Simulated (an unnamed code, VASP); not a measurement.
One calculation of AlTe, two programs

```xyz
2
Lattice="0.0000 3.0940 3.0940 3.0940 0.0000 3.0940 3.0940 3.0940 0.0000" Properties=species:S:1:pos:R:3 pbc="T T T"
Al    0.0000    0.0000    0.0000
Te    1.5470    1.5470    1.5470
```

The cell was built by a generator and needn't be a form met in nature.

Alike in both runs: task single point; functional r2SCAN; k mesh 9 × 9 × 9; no spin polarisation.

|  | VASP | unnamed code |
| --- | --- | --- |
| version | VASP 6.6.1 | unnamed code |
| potentials or method | VASP PAW PBE potentials, release 64 (Al, Te) | PAW plane waves |
| plane-wave cutoff (eV) | 520 | 500 |
| occupations | fermi-dirac, width 0.1 eV | fermi-dirac |
| valence electrons in the cell | 9 | 19 |

The unnamed code gave:

```
pressure (GPa) : 4.7
```

Problem. What did VASP give for the same quantities?

Solution. Pressure (GPa): 4.6.

The two sets of potentials don't hold the same shells in valence.

Caveats: the PAW data sets were made with another functional, which shifts forces and pressure a little (VASP). Spin-orbit coupling is left out, which matters for the levels of Te.
